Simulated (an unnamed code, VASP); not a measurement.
# Cross-check of W5F (F/W(100)) between VASP and the unnamed code, part 3 of 3

Aim: how closely do two programs agree when they are given the same cell, functional and k mesh? Of the first pair: The structure shown is the start of the unnamed-code relaxation below; VASP solves that cell, so the two are compared at the walk's first step.

VASP 6.6.1 and the unnamed code.

So far. Step 6 (unnamed code: relaxation, PBE): This is the run of step 2 again, met here at its other cell. Step 8 (Side by side): The forces differ by 82 meV/Å r.m.s., which is 16.0 % of the r.m.s. force of 0.514 eV/Å (both taken over all components). Where the cell holds vacuum, a pressure given here is an average over it and none of the material.

**10. VASP: single point, PBE, relaxed atoms in a fixed cell, pair 3**

Level of this step: PBE, no spin polarisation; plane waves and PAW (W, F) (VASP).

The same cell, functional, mesh and smearing now go to VASP, with its own data sets.

INCAR

```
SYSTEM = W20F
PREC = Accurate
ENCUT = 520
EDIFF = 1E-06
NELM = 120
ISMEAR = -1
SIGMA = 0.1
LREAL = .FALSE.
ALGO = Normal
GGA = PE
NBANDS = 84
LASPH = .TRUE.
LORBIT = 11
LWAVE = .FALSE.
LCHARG = .FALSE.
ISIF = 2
LDIPOL = .TRUE.
IDIPOL = 3
DIPOL = 0.5 0.5 0.498
LVHAR = .TRUE.
GGA_COMPAT = .FALSE.
NELMDL = -8
KPAR = 4
```

POSCAR

```
W20F
1.0
    6.3200000000      0.0000000000      0.0000000000
    0.0000000000      6.3200000000      0.0000000000
    0.0000000000      0.0000000000     24.8342063339
W F
20 1
Direct
    1.0000000000      1.0000000000      0.3624033673
    0.2500000000      0.2500000000      0.4260252917
    0.0034622745      0.0034622745      0.4903084664
    0.2500000000      0.2500000000      0.5572425463
    0.9719938836      0.9719938836      0.6160629698
    1.0000000000      0.5000000000      0.3624033673
    0.2500000000      0.7500000000      0.4260252917
    0.0034622745      0.4965377255      0.4903084664
    0.2500000000      0.7500000000      0.5557130635
    0.9719938836      0.5280061164      0.6160629698
    0.5000000000      1.0000000000      0.3624033673
    0.7500000000      0.2500000000      0.4260252917
    0.4965377255      0.0034622745      0.4903084664
    0.7500000000      0.2500000000      0.5557130635
    0.5280061164      0.9719938836      0.6160629698
    0.5000000000      0.5000000000      0.3624033673
    0.7500000000      0.7500000000      0.4260252917
    0.4965377255      0.4965377255      0.4903084664
    0.7500000000      0.7500000000      0.5506288657
    0.5280061164      0.5280061164      0.6160629698
    0.2500000000      0.2500000000      0.6526698941
```

KPOINTS

```
Automatic mesh
0
Gamma
6 6 1
0 0 0
```

Potentials, in the order of the species: W and F (PBE family, release 64).

Run with:

```bash
mpirun -np 4 vasp_std
```

Numbers of over 12 decimals in the logs are rounded to 6 here.

The program printed:

```text
[banner, memory and clock lines left out]
running    4 mpi-ranks, on    1 nodes
[...]
|                                                                             |
|               ----> ADVICE to this user running VASP <----                  |
|                                                                             |
|     You have a (more or less) 'large supercell' and for larger cells it     |
|     might be more efficient to use real-space projection operators.         |
|     Therefore, try LREAL= Auto in the INCAR file.                           |
|     Mind: For very accurate calculation, you might also keep the            |
|     reciprocal projection scheme (i.e. LREAL=.FALSE.).                      |
|                                                                             |

 LDA part: xc-table for (Slater+PW92), standard interpolation
 POSCAR, INCAR and KPOINTS ok, starting setup
[...]
entering main loop
       N       E                     dE             d eps       ncg     rms          rms(c)
DAV:   1     0.718583470665E+03    0.71858E+03   -0.46201E+04  1680   0.118E+03
DAV:   2    -0.147211827284E+03   -0.86580E+03   -0.80970E+03  2416   0.257E+02
DAV:   3    -0.256117143415E+03   -0.10891E+03   -0.10452E+03  2040   0.905E+01
DAV:   4    -0.264650827402E+03   -0.85337E+01   -0.82876E+01  2708   0.207E+01
[...]
DAV:  34    -0.244594420314E+03   -0.39734E-05   -0.92409E-07  1376   0.254E-03    0.252E-03
DAV:  35    -0.244594422587E+03   -0.22730E-05   -0.30810E-07  1264   0.162E-03    0.251E-03
DAV:  36    -0.244594423400E+03   -0.81259E-06   -0.13443E-07  1200   0.991E-04
   1 F= -.24459442E+03 E0= -.24425314E+03  d E =-.682559E+00
```

From OUTCAR (step 10):

```text
  Total      -25.3362650    -25.3362650    -14.4593708      0.0000000      0.0000000      0.0000000
  in kB      -40.9231197    -40.9231197    -23.3547669      0.0000000      0.0000000      0.0000000
  external PRESSURE =     -35.0670021 kB  Pullay stress =       0.0000000 kB

 POSITION                                       TOTAL-FORCE (eV/Angst)
 -----------------------------------------------------------------------------------
      0.00000      0.00000      9.00000        -0.066231     -0.066231      1.552334
      1.58000      1.58000     10.58000        -0.000000     -0.000000     -1.053177
      0.02188      0.02188     12.17642         0.015656      0.015656     -0.008473
      1.58000      1.58000     13.83868        -0.000000     -0.000000     -0.106762
      6.14300      6.14300     15.29943        -0.119408     -0.119408     -0.277699
      0.00000      3.16000      9.00000        -0.066231      0.066231      1.552334
      1.58000      4.74000     10.58000        -0.000000     -0.000000     -1.312615
      0.02188      3.13812     12.17642         0.015656     -0.015656     -0.008473
      1.58000      4.74000     13.80069        -0.000000     -0.000000      0.050325
      6.14300      3.33700     15.29943        -0.119408      0.119408     -0.277699
      3.16000      0.00000      9.00000         0.066231     -0.066231      1.552334
      4.74000      1.58000     10.58000        -0.000000     -0.000000     -1.312615
      3.13812      0.02188     12.17642        -0.015656      0.015656     -0.008473
      4.74000      1.58000     13.80069        -0.000000     -0.000000      0.050325
[...]
-----------------------------------------------------------------------------------
    total drift:                                0.000000      0.000000     -0.000357

  FREE ENERGIE OF THE ION-ELECTRON SYSTEM (eV)
  ---------------------------------------------------
  free  energy   TOTEN  =      -244.5944233996 eV

  energy  without entropy=     -243.9118647960  energy(sigma->0) =     -244.25314410

[... 3 further parts left out ...]
[key lines of the parts left out:]
E-fermi :  -0.2334
```

**11. Differences**

What differs besides the data sets and the points named for the pairs above, as far as they apply: the data sets hold 287 valence electrons in the unnamed code (on its default PAW (the set named soft_2) files) and 127 in VASP. Total energies have different zeros and are not compared.

Compared:

```csv
quantity,unnamed code,VASP,difference
"work function, lower of the two faces (eV)",4.20,4.22,-0.02
"work function, higher of the two faces (eV)",4.24,4.25,-0.02
```

Forces on 10 of the 21 atoms, those with the largest forces and the largest differences (eV/Å; atoms numbered as in POSCAR):

```csv
atom,"unnamed code x, y, z","VASP x, y, z"
W1,"-0.064, -0.064, 1.317","-0.066, -0.066, 1.552"
W5,"-0.001, -0.001, 0.000","-0.119, -0.119, -0.278"
W6,"-0.064, 0.064, 1.317","-0.066, 0.066, 1.552"
W7,"0.000, 0.000, -1.282","0.000, 0.000, -1.313"
W11,"0.064, -0.064, 1.317","0.066, -0.066, 1.552"
W12,"0.000, 0.000, -1.282","0.000, 0.000, -1.313"
W15,"0.001, -0.001, 0.000","0.119, -0.119, -0.278"
W16,"0.064, 0.064, 1.317","0.066, 0.066, 1.552"
W17,"0.000, 0.000, -1.655","0.000, 0.000, -1.702"
W19,"0.000, 0.000, 0.002","0.000, 0.000, 0.361"
```

The forces differ by 112 meV/Å r.m.s., which is 21.2 % of the r.m.s. force of 0.530 eV/Å (both taken over all components). Where the cell holds vacuum, a pressure given here is an average over it and none of the material.

**12. Summary of results**

```json
{
  "r.m.s. force difference (single point, PBE, start cell, pair 1)": "4.9 % of the r.m.s. force",
  "r.m.s. force difference (single point, PBE, relaxed atoms in a fixed cell, pair 2)": "16 % of the r.m.s. force",
  "r.m.s. force difference (single point, PBE, relaxed atoms in a fixed cell, pair 3)": "21 % of the r.m.s. force"
}
```

The r.m.s. force difference is 21 % of the r.m.s. force (single point, PBE, relaxed atoms in a fixed cell, pair 3), beyond the 3 % picked in this series as the mark of a large difference. The data sets hold unlike numbers of valence electrons (77 in the unnamed code and 37 in VASP and 287 in the unnamed code and 127 in VASP), so part of the differences may come from the potentials. For single point, PBE, start cell, pair 1, no further run moves any of the tabulated differences by more than a quarter of its size. What causes the difference of the single point, PBE, relaxed atoms in a fixed cell, pair 2 pair stays open here. What causes the difference of the single point, PBE, relaxed atoms in a fixed cell, pair 3 pair stays open here. 1 further pair of this series is not shown here. Such differences can come from data sets, numerical settings and the points named under the comparisons, not from the functional's error against experiment.

[Lines on the potential files, build, host, timing and source positions are cut from VASP's logs without a mark.]

[Logs are printed without paths, hosts, clocks, repeated set-up lines and the standing remarks that a program may print on its own settings, such as how far it seeks lower states.]

[Hosts, paths, dates, database ids (printed as entryN), source tags and the programs' standing remarks are cut or masked in the printed files.]

[VASP runs that did not converge can be left out without a line of their own.]
